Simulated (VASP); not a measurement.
# NaAg2 (P1) in VASP: single point with r2SCAN

Aim: the single point of NaAg2 with r2SCAN.

Program: VASP 6.6.1. These are calculated values, not measurements. Logs are shortened: lines on timing, memory, paths and dates and some standing lists are left out, and cuts for length are marked.

## (1) The cell of the first run

The typed cell holds 6 atoms: a = 5.659 Å, b = 5.654 Å, c = 5.659 Å, α = 60.00°, β = 59.96°, γ = 60.00°.

## (2) Single point, r2SCAN

POSCAR

```
NaAg2
1.0
   -0.0000700000      4.0038240000      3.9997500000
    3.9979090000      0.0018780000      3.9978020000
    3.9992720000      4.0032390000      0.0005160000
Ag Na
4 2
Direct
    0.6272250000      0.6078300000      0.6170080000
    0.1662550000      0.6132620000      0.5842000000
    0.6330750000      0.6317040000      0.1093450000
    0.6208350000      0.1397690000      0.6176380000
    0.9965450000      0.0203760000      0.9917220000
    0.2680980000      0.2639810000      0.2295100000
```

INCAR.step1

```
SYSTEM = NaAg2
PREC     = Accurate       ! precision mode
ENCUT    = 520            ! plane-wave cutoff, eV
ISMEAR   = 0              ! smearing method
SIGMA    = 0.2054         ! smearing width, eV
LREAL    = .False.        ! projectors in reciprocal space
LASPH    = .True.         ! aspherical terms in the spheres
NELM     = 60             ! most SCF steps
NBANDS   = 38             ! bands
GGA      = PE             ! functional
ALGO     = Normal         ! electronic algorithm
EDIFF    = 1E-4           ! SCF threshold, eV
LWAVE    = .True.         ! write WAVECAR
LCHARG   = .False.        ! write CHGCAR
```

INCAR.step2

```
SYSTEM = NaAg2
PREC     = Accurate       ! precision mode
ENCUT    = 520            ! plane-wave cutoff, eV
EDIFF    = 1E-6           ! SCF threshold, eV
ISMEAR   = 0              ! smearing method
SIGMA    = 0.2054         ! smearing width, eV
LREAL    = .False.        ! projectors in reciprocal space
LASPH    = .True.         ! aspherical terms in the spheres
NELM     = 60             ! most SCF steps
ALGO     = Normal         ! electronic algorithm
ISIF     = 2              ! what is computed and relaxed
LWAVE    = .False.        ! write WAVECAR
LCHARG   = .False.        ! write CHGCAR
METAGGA  = R2SCAN         ! meta-GGA
LMIXTAU  = .True.       
NBANDS   = 38             ! bands
ISTART   = 1
```

KPOINTS

```
Automatic mesh
0
Gamma
  4 4 4
  0.5 0 0.5
```

Potentials or basis: VASP PAW PBE potentials, release 64 (Ag, Na_pv).

Started as:

```console
$ cat potpaw_PBE.64/Ag/POTCAR potpaw_PBE.64/Na_pv/POTCAR > POTCAR
$ cp INCAR.step1 INCAR
$ mpirun -np 1 vasp_std > vasp.out
$ cp INCAR.step2 INCAR
$ mpirun -np 1 vasp_std > vasp.out
```

OUTCAR:

```text
SYSTEM = NaAg2
   PREC = Accurate
   ENCUT = 520
   EDIFF = 1E-6
   ISMEAR = 0
   LREAL = .False.
   LASPH = .True.
   NELM = 60
   ISIF = 2
   METAGGA = R2SCAN
   ISTART = 1

 ion  position               nearest neighbor table
   1  0.627  0.608  0.617-   4 2.66   2 2.69   3 2.79   3 2.87   2 2.98   4 2.99   6 3.18
   2  0.166  0.613  0.584-   4 2.63   3 2.66   1 2.69   1 2.98   3 2.99   4 3.04   6 3.15
   3  0.633  0.632  0.109-   2 2.66   1 2.79   4 2.83   4 2.83   1 2.87   2 2.99
   4  0.621  0.140  0.618-   2 2.63   1 2.66   3 2.83   3 2.83   1 2.99   2 3.04
   5  0.997  0.020  0.992-
   6  0.268  0.264  0.230-   2 3.15   1 3.18

  LATTYP: Found a triclinic cell.
 ALAT       =     5.6558473602
 B/A-ratio  =     1.4139793250
 C/A-ratio  =     1.0006249855
 COS(alpha) =     0.0000245364
 COS(beta)  =     0.4998205949
 COS(gamma) =     0.7072429016

  Lattice vectors:

 A1 = (   3.9993420000,  -0.0005850000,  -3.9992340000)
 A2 = (   7.9972510000,   0.0012930000,  -0.0014320000)
 A3 = (   0.0000700000,  -4.0038240000,  -3.9997500000)

Analysis of symmetry for initial positions (statically):
=====================================================================
 Subroutine PRICEL returns:
 Original cell was already a primitive cell.

 Routine SETGRP: Setting up the symmetry group for a
 triclinic supercell.

 Subroutine GETGRP returns: Found  1 space group operations
 (whereof  1 operations were pure point group operations)
 out of a pool of  2 trial point group operations.

The static configuration has the point symmetry C_1 .

Analysis of symmetry for dynamics (positions and initial velocities):
=====================================================================
 Subroutine PRICEL returns:
 Original cell was already a primitive cell.

 Routine SETGRP: Setting up the symmetry group for a
 triclinic supercell.

 Subroutine GETGRP returns: Found  1 space group operations
 (whereof  1 operations were pure point group operations)
 out of a pool of  2 trial point group operations.

The dynamic configuration has the point symmetry C_1 .

 Subroutine INISYM returns: Found  1 space group operations
 (whereof  1 operations are pure point group operations),
 and found     1 'primitive' translations
[... 100 lines left out ...]
   LASPH  =      T    aspherical Exc in radial PAW
   ENCUT  =  520.0 eV  38.22 Ry    6.18 a.u.  10.52 10.51 10.52*2*pi/ulx,y,z
   NELM   =     60;   NELMIN=  2; NELMDL=  0     # of ELM steps
   EDIFF  = 0.1E-05   stopping-criterion for ELM
   LREAL  =      F    real-space projection
   EDIFFG = 0.1E-04   stopping-criterion for IOM
   NSW    =      0    number of steps for IOM
   IBRION =     -1    ionic relax: 0-MD 1-quasi-New 2-CG
   NFREE  =      0    steps in history (QN), initial steepest desc. (CG)
   ISIF   =      2    stress and relaxation
   ISYM   =      2    0-nonsym 1-usesym 2-fastsym
   POTIM  = 0.5000    time-step for ionic-motion
   TEBEG  =    0.0;   TEEND  =   0.0 temperature during run
   PSTRESS=    0.0 pullay stress
   NELECT =      58.0000    total number of electrons
   NUPDOWN=      -1.0000    fix difference up-down
   EMIN   =  10.00;   EMAX   =-10.00  energy-range for DOS
   EFERMI =   0.00;   METHOD = LEGACY
   ISMEAR =     0;   SIGMA  =   0.21  broadening in eV -4-tet -1-fermi 0-gaus
   EFERMI_NEDOS =   21; number of points for ismear=-14 and -15
   IALGO  =     38    algorithm
   IMIX   =      4    mixing-type and parameters
     AMIX     =   0.40;   BMIX     =  1.00
     AMIX_MAG =   1.60;   BMIX_MAG =  1.00
  volume/ion in A,a.u.               =      21.33       143.95
  Fermi-wavevector in a.u.,A,eV,Ry     =   1.257449  2.376235 21.513241  1.581179
  Thomas-Fermi vector in A             =   2.391108
   LORBIT       =      0    0 simple, 1 ext, 2 COOP (PROOUT), +10 PAW based schemes
   METAGGA = R2SCAN    functional components
   LHFCALC =     F    Hartree Fock is set to
   AEXX    =    0.0000 exact exchange contribution
   IVDW    =     0    specifies the selected vdW correction
   LEPSILON=     F    determine dielectric tensor
   LRPA    =     F    only Hartree local field effects (RPA)
 non-spin polarized calculation
 Gauss-broadening in eV      SIGMA  =   0.21
  energy-cutoff  :      520.00
  volume of cell :      127.99
 maximum number of plane-waves:      3461
 NGX is ok and might be reduce to    42
   NGX = 21   NGY = 21   NGZ = 21

 number of electron      58.0000004 magnetization

 Free energy of the ion-electron system (eV)
  ---------------------------------------------------
  ext. energy  EPLUGINS =         0.00000000
  ---------------------------------------------------
  free energy    TOTEN  =       -92.70392539 eV

  energy without entropy =      -92.66407101  energy(sigma->0) =      -92.68399820

 E-fermi :   4.6248     XC(G=0): -10.4690

 val. band max:        4.5190826985   @ k =  -0.1250  -0.0000   0.3750
 cond. band min:       4.8084801176   @ k =   0.1250  -0.2500   0.1250
 fundamental gap:      0.2893974191
 Fermi energy:         4.6248091082

 k-point     1 :       0.1250    0.0000    0.1250
  band No.  band energies     occupation
      1     -20.7253      2.00000
      2     -20.7205      2.00000
      3     -20.7147      2.00000
      4     -20.6946      2.00000
      5     -20.6936      2.00000
      6     -20.6921      2.00000
[... 973 lines left out ...]
     37      12.3187      0.00000
     38      12.5841      0.00000

 [... further k-points ...]

------------------------ aborting loop because EDIFF is reached ----------------------------------------

  FORCE on cell =-STRESS in cart. coord.  units (eV):
  Direction    XX          YY          ZZ          XY          YZ          ZX
  --------------------------------------------------------------------------------------
  -------------------------------------------------------------------------------------
  Total       -0.5376511      0.9686041     -0.6354033     -0.3904824      0.1708904      0.0694188
  in kB       -6.7302316     12.1248334     -7.9538783     -4.8879969      2.1391792      0.8689732
  external PRESSURE =      -0.8530922 kB  Pullay stress =       0.0000000 kB

 VOLUME and BASIS-vectors are now :
 -----------------------------------------------------------------------------
  energy-cutoff  :      520.00
  volume of cell :      127.99
      direct lattice vectors                 reciprocal lattice vectors
    -0.000070000  4.003824000  3.999750000    -0.125040782  0.124900763  0.124985455
     3.997909000  0.001878000  3.997802000     0.125085576 -0.124977749  0.125107236
     3.999272000  4.003239000  0.000516000     0.125000374  0.124937341 -0.125062410

 POSITION                                       TOTAL-FORCE (eV/Angst)
 -----------------------------------------------------------------------------------
      4.89759      4.98247      4.93905         0.629185      0.483150      0.991231
      4.78813      3.00550      3.11698         1.178236     -0.970172     -0.843451
      2.96275      2.97364      5.05763        -0.580600     -0.212598      0.550950
      3.02884      4.95853      3.04227        -1.098523      0.686052     -0.505154
      4.04756      7.96013      4.06790        -0.119334      0.050504     -0.049400
      1.97323      1.99270      2.12779        -0.008964     -0.036936     -0.144177
 -----------------------------------------------------------------------------------
    total drift:                               -0.002754     -0.001122     -0.026889

  FREE ENERGIE OF THE ION-ELECTRON SYSTEM (eV)
  ---------------------------------------------------
  free  energy   TOTEN  =       -92.7039253881 eV

  energy  without entropy=      -92.6640710100  energy(sigma->0) =      -92.68399820
```

It took 5.6 min on 1 thread of Intel Xeon Platinum 8488C (Sapphire Rapids), shared host; peak memory 0.34 GiB.

Results:

```
Free energy            : -92.7039 eV
Pressure               : -0.1 GPa
Largest force          : 1.744 eV/Å
Band gap on the k mesh : zero (bands 29 and 30 overlap by 1.64 eV)
```

Forces on the atoms (eV/Å):
```
Ag   0.629  0.483  0.991
Ag   1.178 -0.970 -0.843
Ag  -0.581 -0.213  0.551
Ag  -1.099  0.686 -0.505
Na  -0.119  0.051 -0.049
Na  -0.009 -0.037 -0.144
```

Stress tensor (GPa, compression positive):
```
-0.67 -0.49  0.09
-0.49  1.21  0.21
 0.09  0.21 -0.80
```

Levels at points of the mesh, in eV from the Fermi level:
```
           k point  band 26  band 27  band 28  band 29  band 30  band 31  band 32  band 33
(0.12, 0.00, 0.12)    -3.07    -3.04     0.19     0.99     1.11     1.19     2.76     3.79
```

Caveat: the PAW data sets were made with another functional, which shifts forces and pressure a little.

The gap in the log of VASP goes by the Fermi energy; the results here count the filled bands.